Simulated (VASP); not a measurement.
Consider the following.

```xyz
4
Lattice="3.7775 0.0000 0.0000 0.0000 3.7775 0.0000 0.0000 0.0000 3.7775" Properties=species:S:1:pos:R:3 pbc="T T T"
Cu     0.0000     1.8887     1.8887
Cu     1.8887     0.0000     1.8887
Cu     1.8887     1.8887    -0.1500
Au     0.0000     0.0000     0.0000
```

Level of theory: PBE GGA, VASP's PBE PAW potentials (set 64) (plane waves; VASP). Settings: 480 eV cut-off, 8×8×8 Γ-centred mesh, first-order Methfessel-Paxton smearing of 0.10 eV, potentials Cu Au.

Unless said otherwise, spin-orbit coupling is left out, though it shifts the bands of the heavy elements here.

Q: Predict the energy per atom (σ→0), pressure, largest force, band gap (on the k-mesh) with the smallest direct gap where there is one.

A: 
| Item | Result |
|---|---|
| band gap (on the k-mesh) | none (metal, semimetal or under 0.01 eV) |
| energy per atom (σ→0) | -3.635 eV/atom |
| pressure | 1.24 GPa |
| largest force | 0.545 eV/Å |

The absolute energy has meaning only against runs of the same code, potentials and settings.

The compound is Cu3Au in the L1_2 structure. This cell was strained or had an atom moved on purpose.
